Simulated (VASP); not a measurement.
# SrMg2SbAs (P3m1) in VASP: single point with PBE

Aim: the single point of SrMg2SbAs with PBE.

All numbers are computed with VASP 6.6.1; they aren't measurements. Logs are shortened: lines on timing, memory, paths and dates and some standing lists are left out, and cuts for length are marked.

**1. The cell of the first run**

The structure is trigonal, space group P3m1 (No. 156). Conventional cell: a = 4.598 Å, b = 4.598 Å, c = 7.663 Å, α = 90.00°, β = 90.00°, γ = 120.00°. Sr (site symmetry 3m) has 3 As at 3.26 Å and 3 Sb at 3.36 Å and 6 Mg at 3.78 to 4.03 Å within 4.3 Å. Within 3.6 Å of Mg (site symmetry 3m) lie 1 As at 2.73 Å and 3 Sb at 2.83 Å and 3 Mg at 3.29 Å. Within 3.6 Å of Mg (site symmetry 3m) lie 3 As at 2.77 Å and 1 Sb at 2.92 Å and 3 Mg at 3.29 Å. Within 3.7 Å of Sb (site symmetry 3m) lie 4 Mg at 2.83 to 2.92 Å and 3 Sr at 3.36 Å. As (site symmetry 3m) has 4 Mg at 2.73 to 2.77 Å and 3 Sr at 3.26 Å within 3.6 Å.

**2. Single point, PBE**

INCAR

```
  ALGO = Normal
  EDIFF = 1E-6
  ENCUT = 520
  GGA = PE
  ISIF = 2
  ISMEAR = 0
  LASPH = T
  LCHARG = T
  LELF = T
  LREAL = F
  LVHAR = T
  LWAVE = F
  NBANDS = 20
  NELM = 60
  PREC = Accurate
  SIGMA = 0.01
```

KPOINTS

```
k-points
0
Gamma
  6 6 4
```

POSCAR

```
SrMg2SbAs
1.0
    4.5976026970      0.0000000000      0.0000000000
    2.2988013490      3.9816407330      0.0000000000
    0.0000000000      0.0000000000      7.6631725850
Sr Mg Sb As
1 2 1 1
Direct
    0.0000000000      0.0000000000      0.9867705525
    0.3333333333      0.3333333333      0.3830179380
    0.6666666667      0.6666666667      0.6363109865
    0.6666666667      0.6666666667      0.2551969423
    0.3333333333      0.3333333333      0.7387035808
```

Potentials or basis: VASP PAW PBE potentials, release 64 (Sr_sv, Mg, Sb, As).

Command:

```bash
$ cat potpaw_PBE.64/Sr_sv/POTCAR potpaw_PBE.64/Mg/POTCAR potpaw_PBE.64/Sb/POTCAR potpaw_PBE.64/As/POTCAR > POTCAR
$ mpirun -np 1 vasp_std > vasp.out
```

OUTCAR:

```text
EDIFF = 1E-6
   ENCUT = 520
   GGA = PE
   ISIF = 2
   ISMEAR = 0
   LASPH = T
   LREAL = F
   NELM = 60
   PREC = Accurate

 ion  position               nearest neighbor table
   1  0.000  0.000  0.987-   5 3.26   5 3.26   5 3.26   4 3.36   4 3.36   4 3.36   3 3.78   3 3.78
                             3 3.78   2 4.03   2 4.03   2 4.03
   2  0.333  0.333  0.383-   5 2.73   4 2.83   4 2.83   4 2.83   3 3.29   3 3.29   3 3.29   1 4.03
                             1 4.03   1 4.03
   3  0.667  0.667  0.636-   5 2.77   5 2.77   5 2.77   4 2.92   2 3.29   2 3.29   2 3.29   1 3.78
                             1 3.78   1 3.78
   4  0.667  0.667  0.255-   2 2.83   2 2.83   2 2.83   3 2.92   1 3.36   1 3.36   1 3.36
   5  0.333  0.333  0.739-   2 2.73   3 2.77   3 2.77   3 2.77   1 3.26   1 3.26   1 3.26

  LATTYP: Found a hexagonal cell.
 ALAT       =     4.5976026980
 C/A-ratio  =     1.6667757282

  Lattice vectors:

 A1 = (  -2.2988013490,  -3.9816407330,   0.0000000000)
 A2 = (   4.5976026970,   0.0000000000,   0.0000000000)
 A3 = (   0.0000000000,   0.0000000000,   7.6631725850)

Analysis of symmetry for initial positions (statically):
=====================================================================
 Subroutine PRICEL returns:
 Original cell was already a primitive cell.

 Routine SETGRP: Setting up the symmetry group for a
 hexagonal supercell.

 Subroutine GETGRP returns: Found  6 space group operations
 (whereof  6 operations were pure point group operations)
 out of a pool of 24 trial point group operations.

The static configuration has the point symmetry C_3v.

Analysis of symmetry for dynamics (positions and initial velocities):
=====================================================================
 Subroutine PRICEL returns:
 Original cell was already a primitive cell.

 Routine SETGRP: Setting up the symmetry group for a
 hexagonal supercell.

 Subroutine GETGRP returns: Found  6 space group operations
 (whereof  6 operations were pure point group operations)
 out of a pool of 24 trial point group operations.

The dynamic configuration has the point symmetry C_3v.

 Subroutine INISYM returns: Found  6 space group operations
 (whereof  6 operations are pure point group operations),
 and found     1 'primitive' translations

[... 98 lines left out ...]
   NELM   =     60;   NELMIN=  2; NELMDL= -5     # of ELM steps
   EDIFF  = 0.1E-05   stopping-criterion for ELM
   LREAL  =      F    real-space projection
   EDIFFG = 0.1E-04   stopping-criterion for IOM
   NSW    =      0    number of steps for IOM
   IBRION =     -1    ionic relax: 0-MD 1-quasi-New 2-CG
   NFREE  =      0    steps in history (QN), initial steepest desc. (CG)
   ISIF   =      2    stress and relaxation
   ISYM   =      2    0-nonsym 1-usesym 2-fastsym
   POTIM  = 0.5000    time-step for ionic-motion
   TEBEG  =    0.0;   TEEND  =   0.0 temperature during run
   PSTRESS=    0.0 pullay stress
   NELECT =      24.0000    total number of electrons
   NUPDOWN=      -1.0000    fix difference up-down
   EMIN   =  10.00;   EMAX   =-10.00  energy-range for DOS
   EFERMI =   0.00;   METHOD = LEGACY
   ISMEAR =     0;   SIGMA  =   0.01  broadening in eV -4-tet -1-fermi 0-gaus
   EFERMI_NEDOS =   21; number of points for ismear=-14 and -15
   IALGO  =     38    algorithm
   IMIX   =      4    mixing-type and parameters
     AMIX     =   0.40;   BMIX     =  1.00
     AMIX_MAG =   1.60;   BMIX_MAG =  1.00
  volume/ion in A,a.u.               =      28.06       189.33
  Fermi-wavevector in a.u.,A,eV,Ry     =   0.908820  1.717421 11.237783  0.825954
  Thomas-Fermi vector in A             =   2.032791
   LORBIT       =      0    0 simple, 1 ext, 2 COOP (PROOUT), +10 PAW based schemes
   GGA     = PE    functional components
   LHFCALC =     F    Hartree Fock is set to
   AEXX    =    0.0000 exact exchange contribution
   IVDW    =     0    specifies the selected vdW correction
   LEPSILON=     F    determine dielectric tensor
   LRPA    =     F    only Hartree local field effects (RPA)
 non-spin polarized calculation
 Gauss-broadening in eV      SIGMA  =   0.01
  energy-cutoff  :      520.00
  volume of cell :      140.28
 maximum number of plane-waves:      3815
 NGX is ok and might be reduce to    36
   NGX = 17   NGY = 17   NGZ = 29

 number of electron      23.9999999 magnetization

 Free energy of the ion-electron system (eV)
  ---------------------------------------------------
  ext. energy  EPLUGINS =         0.00000000
  ---------------------------------------------------
  free energy    TOTEN  =       -17.66442691 eV

  energy without entropy =      -17.66442691  energy(sigma->0) =      -17.66442691

 E-fermi :   3.3343     XC(G=0):  -8.6641

 val. band max:        3.1832922316   @ k =   0.0000   0.0000   0.0000
 cond. band min:       4.0959443292   @ k =   0.0000   0.0000   0.0000
 fundamental gap:      0.9126520977
 Fermi energy:         3.3342653972

 k-point     1 :       0.0000    0.0000    0.0000
  band No.  band energies     occupation
      1     -32.1363      2.00000
      2     -14.2008      2.00000
      3     -14.1272      2.00000
      4     -14.1272      2.00000
      5      -7.0799      2.00000
      6      -5.6206      2.00000
[... 541 lines left out ...]
     19       8.1874      0.00000
     20       8.7231      0.00000

------------------------ aborting loop because EDIFF is reached ----------------------------------------

  FORCE on cell =-STRESS in cart. coord.  units (eV):
  Direction    XX          YY          ZZ          XY          YZ          ZX
  --------------------------------------------------------------------------------------
  -------------------------------------------------------------------------------------
  Total        0.0734582      0.0734582      0.0761076      0.0000000      0.0000000     -0.0000000
  in kB        0.8389740      0.8389740      0.8692332      0.0000000      0.0000000     -0.0000000
  external PRESSURE =       0.8490604 kB  Pullay stress =       0.0000000 kB

 VOLUME and BASIS-vectors are now :
 -----------------------------------------------------------------------------
  energy-cutoff  :      520.00
  volume of cell :      140.28
      direct lattice vectors                 reciprocal lattice vectors
     4.597602697  0.000000000  0.000000000     0.217504658 -0.125576373  0.000000000
     2.298801349  3.981640733  0.000000000     0.000000000  0.251152745  0.000000000
     0.000000000  0.000000000  7.663172585     0.000000000  0.000000000  0.130494255

 POSITION                                       TOTAL-FORCE (eV/Angst)
 -----------------------------------------------------------------------------------
      0.00000      0.00000      7.56179         0.000000      0.000000     -0.005334
      2.29880      1.32721      2.93513        -0.000000     -0.000000      0.016843
      4.59760      2.65443      4.87616         0.000000      0.000000      0.000262
      4.59760      2.65443      1.95562        -0.000000      0.000000     -0.001050
      2.29880      1.32721      5.66081        -0.000000     -0.000000     -0.010721
 -----------------------------------------------------------------------------------
    total drift:                               -0.000000     -0.000000      0.000254

  FREE ENERGIE OF THE ION-ELECTRON SYSTEM (eV)
  ---------------------------------------------------
  free  energy   TOTEN  =       -17.6644269106 eV

  energy  without entropy=      -17.6644269106  energy(sigma->0) =      -17.66442691
```

stdout:

```text
POSCAR found type information on POSCAR SrMgSbAs
 POSCAR found :  4 types and       5 ions
 scaLAPACK will be used
 LDA part: xc-table for (Slater+PW92), standard interpolation
 POSCAR, INCAR and KPOINTS ok, starting setup
 FFT: planning ... GRIDC
 FFT: planning ... GRID_SOFT
 FFT: planning ... GRID
 WAVECAR not read
 entering main loop
```

Run time: 44 s. Hardware: 1 thread of Intel Xeon 6975P-C (Granite Rapids), shared host; peak memory 0.32 GiB.

What came out:

* Free energy: -17.6644 eV
* Pressure: 0.1 GPa
* Largest force: 0.017 eV/Å
* Band gap on the k mesh: 0.91 eV, direct

Forces on the atoms (eV/Å):
```
Sr   0.000  0.000 -0.005
Mg   0.000  0.000  0.017
Mg   0.000  0.000  0.000
Sb   0.000  0.000 -0.001
As   0.000  0.000 -0.011
```

Caveat: spin-orbit coupling is left out, which moves the levels of the heavy elements. A k mesh can miss the band edges.
